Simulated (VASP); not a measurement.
OC3ClH7, 12 atoms in the cell. The cell holds a molecule in a box, 12 atoms: a = 15.189 Å, b = 15.689 Å, c = 16.189 Å, α = 90.00°, β = 90.00°, γ = 90.00°. 

| Property | Result |
| --- | --- |
| Program | VASP 6.6.1 |
| Task | single point |
| Functional | PBEsol |
| Potentials or basis | VASP PAW PBE potentials, release 64 (O, C, Cl, H) |
| Cutoff | 400 eV |
| k mesh | 1 × 1 × 1 |
| Occupations | gaussian, width 0.01 eV |
| Spin | no spin polarisation |
| Further INCAR settings | ALGO = Normal; EDIFF = 1e-06; NBANDS = 28; ISYM = 0 |

Potentials or basis: VASP PAW PBE potentials, release 64 (O, C, Cl, H).

Launch:

```console
$ cat potpaw_PBE.64/O/POTCAR potpaw_PBE.64/C/POTCAR potpaw_PBE.64/Cl/POTCAR potpaw_PBE.64/H/POTCAR > POTCAR
$ mpirun -np 4 vasp_gam > vasp.out
```

Hardware: 4 MPI ranks on Intel(R) Xeon(R) 6975P-C (Granite Rapids) (shared host).

Task: How long does it take, and how much memory?

Result: Wall time 89 s on 4 MPI ranks on Intel(R) Xeon(R) 6975P-C (Granite Rapids), on a shared host, peak memory 0.69 GiB a rank. Counts: scf iterations 26, k points 1.
